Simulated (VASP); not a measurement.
The system is SnGeTe3.

```xyz
10
Lattice="3.7834 2.0211 7.3799 -3.5274 1.9012 7.2882 0.0241 -4.0766 7.3778" Properties=species:S:1:pos:R:3 pbc="T T T"
Sn    0.2892    0.0814   14.6252
Sn   -0.1278    0.1143    7.0045
Ge    0.5209   -0.1713   20.7571
Ge    0.1214   -0.2481    1.5380
Te    1.2954   -2.0469   12.8326
Te   -2.1062    0.0445   12.4657
Te   -0.8638    1.6459    9.4173
Te    2.2931    0.2754    9.3645
Te    1.5778    1.7186   12.4624
Te   -1.4409   -1.8684    9.2753
```

The cell was built by a generator and needn't be a form met in nature.

* Program: VASP 6.6.1
* Task: relaxation of cell and atoms
* Functional: PBE
* Potentials or basis: VASP PAW PBE potentials, release 64 (Sn_d, Ge_d, Te)
* Cutoff: 520 eV
* k mesh: 4 × 4 × 4
* Occupations: gaussian, width 0.15 eV
* Spin: no spin polarisation

At the start: pressure 3.0 GPa; volume 32.42 Å³/atom.

How do energy, volume and symmetry change on relaxing?

Over 44 steps the energy falls by 217.7 meV/atom and the volume is 33.17 Å³/atom (+2.3 %); space group P-1 (No. 2, to 0.05 Å).

The path:
```tsv
step	energy change (eV)	largest force (eV/Å)	pressure (GPa)	volume (Å³)
1	0.0000	5.4331	3.00	324.21
3	-1.0516	1.6601	-1.19	342.42
5	-1.7197	0.6507	0.16	321.26
7	-1.8957	1.2829	1.71	318.54
9	-2.0158	0.5405	0.44	325.89
11	-2.0433	0.3759	-0.38	332.28
13	-2.0934	0.3805	0.08	329.74
15	-2.1157	0.2402	0.13	329.87
17	-2.1168	0.4372	0.10	331.22
19	-2.1410	0.1787	-0.08	332.03
21	-2.1573	0.1483	0.04	330.75
23	-2.1634	0.1151	0.13	330.29
25	-2.1663	0.0969	-0.04	332.24
27	-2.1663	0.0972	-0.11	332.39
29	-2.1694	0.1039	0.01	331.58
31	-2.1713	0.0975	0.09	331.31
33	-2.1725	0.0755	0.11	331.36
35	-2.1741	0.0469	-0.08	332.48
37	-2.1753	0.0538	-0.12	332.33
39	-2.1758	0.0536	0.16	331.17
41	-2.1758	0.0556	0.12	331.24
43	-2.1765	0.0455	0.00	331.63
44	-2.1766	0.0269	0.02	331.67
```

Final structure:
```
Sn Ge Te
1.0
     3.67160    2.08264    7.30965
    -3.57522    2.07346    7.25481
     0.05642   -4.20451    7.29132
Sn Ge Te
2 2 6
Direct
  0.67119 0.66585 0.66162
  0.33414 0.32998 0.32441
  0.94829 0.93876 0.93667
  0.05609 0.05842 0.04793
  0.57077 0.24760 0.89682
  0.26094 0.89554 0.55896
  0.43307 0.74901 0.08888
  0.74482 0.10032 0.42604
  0.90927 0.55824 0.24745
  0.09689 0.43819 0.73761
```

Cost: the PBE cell relaxation behind this (10 atoms in its input) took 37 min of wall time on 8 MPI ranks of Intel Xeon Platinum 8488C (Sapphire Rapids). The command was `mpirun -np 8 vasp_std > vasp.out`. The host was shared, so the time is rough.
